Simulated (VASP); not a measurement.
An input for the unnamed code (written as the equivalent of a VASP run, and not itself run):

Unnamed-code input:
```yaml
crystal:
  lattice:
    - [1.3595950, -2.3548878, 0.0000000]
    - [1.3595950, 2.3548878, 0.0000000]
    - [0.0000000, 0.0000000, 4.2855854]
  atoms:
    - { symbol: Ru, position: [0.3333330, 0.6666670, 0.2675005] }
    - { symbol: Ru, position: [0.6666670, 0.3333330, 0.7500000] }
kpoints:
  mp_grid: { grid: [14, 14, 8] }
hamiltonian:
  xc: pbe
  pseudopotentials: { kind: paw }
scf:
  occupations: { method: methfessel_paxton, width: 0.1 }
  max_iter: 100
output: { forces: true, stress: true, eigenvalues: true }
```

### Question
Translate this input to VASP (INCAR, KPOINTS, POSCAR, choice of POTCAR).

### Answer
This is not unique; one that fits is 
KPOINTS:
```
Automatic mesh
0
Gamma
14 14 8
0 0 0
```

**POSCAR**
```
Ru
2.719190
  0.5000000112  -0.8660254810   0.0000000000
  0.5000000112   0.8660254810   0.0000000000
  0.0000000000   0.0000000000   1.5760521969
Ru
2
Cart
  0.5000000112   0.2886757377   0.4215947923
  0.5000000112  -0.2886757377   1.1820391477
```

**INCAR**
```
SYSTEM = Ru
PREC = Accurate
ENCUT = 480
EDIFF = 1E-7
NELM = 100
ALGO = Normal
LREAL = .FALSE.
LASPH = .TRUE.
ISMEAR = 1
SIGMA = 0.1
GGA = PE
LMAXMIX = 4
LWAVE = .FALSE.
LCHARG = .FALSE.
ISIF = 2
```

POTCAR, in this order: Ru_pv (PBE.64 set). Program: vasp_std.

Limits of the translation: each code has its own PAW files, so the cut-off isn't converted (ENCUT is set for VASP's; basis.ecutwfc is left out, and the unnamed code then takes the one that its files recommend); the unnamed code stops its SCF on the density residual and VASP on the energy change (EDIFF).

The compound is Ru in the hcp structure. This cell was strained or had an atom moved on purpose.
